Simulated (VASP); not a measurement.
Data:

```yaml
crystal:
  lattice:
    - [1.85027, -3.20475, 0.00000]
    - [1.85027, 3.20475, 0.00000]
    - [0.00000, 0.00000, 5.84247]
  atoms:
    - { symbol: Pt, position: [0.00000, 0.00000, 0.00000] }
    - { symbol: Se, position: [0.33333, 0.66667, 0.22187] }
    - { symbol: Se, position: [0.66667, 0.33333, 0.77813] }
```

The numbers are results of MS2 meta-GGA, VASP's PBE PAW potentials (set 64) (plane waves; VASP), not measurements. Numerical set-up: 520 eV cut-off, 8×8×5 Γ-centred mesh, tetrahedra with Blöchl corrections, potentials Pt Se.

The cores are frozen, which limits the accuracy of field gradients.

Task: Give the principal components of the electric field gradient (V/Å²) and the asymmetry η at each nucleus.

Result: 
```csv
atom,Vxx,Vyy,Vzz,η
Pt1,-64.0,-64.0,128.1,0.00
Se2,54.1,54.1,-108.2,0.00
Se3,54.1,54.1,-108.2,0.00
```

The compound is PtSe2 in the 1T layered structure. It was relaxed first, which changed the volume by +13 %.
